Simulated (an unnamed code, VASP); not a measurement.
**Two plane-wave programs on Ca3TaO6**

```
Ca Ta O
1.0
     0.00000    3.92860    3.92860
     3.92860    0.00000    3.92860
     3.92860    3.92860    0.00000
Ca Ta O
3 1 6
Cartesian
  3.9286 3.9286 3.9286
  1.9643 1.9643 1.9643
  5.8929 5.8929 5.8929
  0.0000 0.0000 0.0000
  1.9643 3.9286 3.9286
  3.9286 1.9643 3.9286
  5.8929 3.9286 3.9286
  3.9286 5.8929 3.9286
  3.9286 3.9286 1.9643
  3.9286 3.9286 5.8929
```

The cell was built by a generator and needn't be a form met in nature.

Alike in both runs: task single point; functional PBE; k mesh 4 × 4 × 4; no spin polarisation.

|  | VASP | unnamed code |
| --- | --- | --- |
| version | VASP 6.6.1 | unnamed code |
| potentials or method | VASP PAW PBE potentials, release 64 (Ca_sv, Ta_pv, O) | PAW plane waves |
| plane-wave cutoff (eV) | 520 | 420 |
| occupations | fermi-dirac, width 0.1 eV | fermi-dirac |
| valence electrons in the cell | 77 | 79 |

```csv
,VASP,unnamed code,unnamed code less VASP
gap on the k mesh at the Fermi level (eV),none,none,-
pressure (GPa),25.5,24.3,-1.15
rms of the force components (eV/Å),1.680,1.665,-0.0153
```

A gap of «none» marks a metal or a gap that the smearing closes. The two sets of potentials don't hold the same shells in valence.

Caveats: so large a pressure means that the cell lies far from this level's equilibrium, or that cutoff or potentials fall short (VASP); an odd number of electrons without spin polarisation forces a metal; a magnetic or distorted state may lie lower. The runs have no spin-orbit coupling, so splittings on Ta are missing.
